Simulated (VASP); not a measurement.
The cell holds one ZrC (rock salt) (110) slab, with vacuum along c, ions free to move until forces fall under 0.03 eV/Å, no reconstruction beyond this cell, dipole correction on.

Here is the system:

```
CELL_PARAMETERS angstrom
      3.33109     0.00000     0.00000
      0.00000     4.71087     0.00000
      0.00000     0.00000    25.02796
ATOMIC_POSITIONS crystal
  Zr 0.00000 0.00000 0.33948
  Zr 0.50000 0.50000 0.39819
  Zr 0.00000 0.00000 0.46897
  Zr 0.50000 0.50000 0.53103
  Zr 0.00000 0.00000 0.60181
  Zr 0.50000 0.50000 0.66052
  C  0.50000 0.00000 0.39636
  C  0.00000 0.50000 0.33834
  C  0.50000 0.00000 0.53135
  C  0.00000 0.50000 0.46865
  C  0.50000 0.00000 0.66166
  C  0.00000 0.50000 0.60364
```

The numbers are results of PBE GGA, VASP's PBE PAW potentials (set 64) (plane waves; VASP), not measurements. Run with 450 eV cut-off, 8×6×1 Γ-centred mesh, first-order Methfessel-Paxton smearing of 0.10 eV, potentials Zr_sv C.

```yaml
surface_energy: 3.21 J/m²
work_function: 3.22 eV
band gap (on the k-mesh): none (metal, semimetal or under 0.01 eV)
```

The cell is a thin slab with vacuum, built from ZrC (rock salt): (110) face.
